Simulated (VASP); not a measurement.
Output of a VASP run:

OSZICAR:
```
       N       E                     dE             d eps       ncg     rms          rms(c)
DAV:   1     0.119488001847E+03    0.11949E+03   -0.89836E+03  1192   0.906E+02
DAV:   2    -0.151479757955E+02   -0.13464E+03   -0.13348E+03  1504   0.244E+02
DAV:   3    -0.208980052586E+02   -0.57500E+01   -0.57434E+01  1864   0.478E+01
DAV:   4    -0.210038310184E+02   -0.10583E+00   -0.10581E+00  1544   0.579E+00
DAV:   5    -0.210058608593E+02   -0.20298E-02   -0.20298E-02  1712   0.595E-01    0.148E+01
DAV:   6    -0.195692654319E+02    0.14366E+01   -0.64911E+00  1280   0.138E+01    0.612E+00
DAV:   7    -0.195066375224E+02    0.62628E-01   -0.46682E-01  1536   0.400E+00    0.269E+00
DAV:   8    -0.195068532902E+02   -0.21577E-03   -0.79133E-02  1528   0.171E+00    0.511E-01
DAV:   9    -0.195075588164E+02   -0.70553E-03   -0.82683E-03  1424   0.666E-01    0.210E-01
DAV:  10    -0.195077708522E+02   -0.21204E-03   -0.84611E-04  1712   0.222E-01    0.727E-02
DAV:  11    -0.195077680486E+02    0.28036E-05   -0.38963E-05  1464   0.471E-02    0.235E-02
DAV:  12    -0.195077837809E+02   -0.15732E-04   -0.31633E-05  1376   0.343E-02    0.864E-03
DAV:  13    -0.195077857647E+02   -0.19839E-05   -0.23764E-06  1520   0.886E-03    0.185E-03
DAV:  14    -0.195077858535E+02   -0.88777E-07   -0.45230E-07   848   0.428E-03
   1 F= -.19507786E+02 E0= -.19507538E+02  d E =-.496283E-03
```

File OUTCAR:
```
------------------------ aborting loop because EDIFF is reached ----------------------------------------
  FORCE on cell =-STRESS in cart. coord.  units (eV):
  Direction    XX          YY          ZZ          XY          YZ          ZX
  --------------------------------------------------------------------------------------
  Total        2.2991675      2.2991682      2.6364898     -0.0000000      0.0000000     -0.0000000
  in kB       48.3055991     48.3056150     55.3927550     -0.0000000      0.0000000     -0.0000000
  external PRESSURE =      50.6679897 kB  Pullay stress =       0.0000000 kB
  volume of cell :       76.26
      direct lattice vectors                 reciprocal lattice vectors
     3.742930000  0.000000000  0.000000000     0.267170372  0.154250861  0.000000000
    -1.871465000  3.241473000  0.000000000     0.000000000  0.308501721  0.000000000
     0.000000000  0.000000000  6.285352000     0.000000000  0.000000000  0.159100079
  FREE ENERGIE OF THE ION-ELECTRON SYSTEM (eV)
  ---------------------------------------------------
  free  energy   TOTEN  =       -19.5077858535 eV

  energy  without entropy=      -19.5072895704  energy(sigma->0) =      -19.50753771
```
(Selected blocks of OUTCAR.)

POSCAR:
```
ZrSe2
1
    3.7429300000     0.0000000000     0.0000000000
   -1.8714650000     3.2414730000     0.0000000000
    0.0000000000     0.0000000000     6.2853520000
Zr Se
1 2
Direct
  0.0000000000   0.0000000000   0.0000000000
  0.6666670000   0.3333330000   0.7558800000
  0.3333330000   0.6666670000   0.2441200000
```

Problem. Reconstruct the remaining input files.

Solution. One answer among several that fit: the input of the run itself, PBE GGA, plane waves, VASP's PBE PAW potentials (set 64).

KPOINTS:
```
Automatic mesh
0
Gamma
8 8 4
0 0 0
```

### INCAR
```
! general
SYSTEM   =  ZrSe2
PREC     =  Accurate
ENCUT    =  300
LREAL    =  .False.
LASPH    =  .True.

! electronic loop
EDIFF    =  1E-6
NELM     =  100
ALGO     =  Normal
LMAXMIX  =  4

! smearing
ISMEAR   =  -1
SIGMA    =  0.05

! functional
GGA      =  PE

! ions
ISIF     =  2

! output
LWAVE    =  .False.
LCHARG   =  .False.
```

POTCAR, in this order: Zr_sv Se (PBE.64 set). Program: vasp_std.

At this cut-off the stress carries a Pulay error, which pulls relaxed volumes low.

The structure comes from a computed database's ZrSe2 entry; how it stands against other phases isn't given here. The cell was not relaxed at this level.
